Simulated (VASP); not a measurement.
Here is the system:

```xyz
3
Lattice="1.8413 -3.1893 -0.0239 1.8413 3.1893 0.0239 0.0000 0.0491 6.5466" Properties=species:S:1:pos:R:3 pbc="T T T"
Zr     0.0000     0.0000     0.0000
S      1.8413     1.0740     1.4587
S      1.8413    -1.0249     5.0879
```

Computed with PBE GGA, VASP's PBE PAW potentials (set 64) (plane waves; VASP). Settings: 480 eV cut-off, 8×8×4 Γ-centred mesh, Gaussian smearing of 0.050 eV, potentials Zr_sv S.

Without a dispersion term in the relaxation, distances and binding between the weakly bound layers, chains or molecules are unreliable, and so is what depends on them.

Task: Predict the energy per atom (σ→0), largest force.

Result: 
The energy per atom (σ→0) comes out as -7.146 eV/atom and the largest force is 0.00298 Ha/bohr.

The absolute energy has meaning only against runs of the same code, potentials and settings.

The compound is ZrS2 in the 1T layered structure. This cell was strained or had an atom moved on purpose.
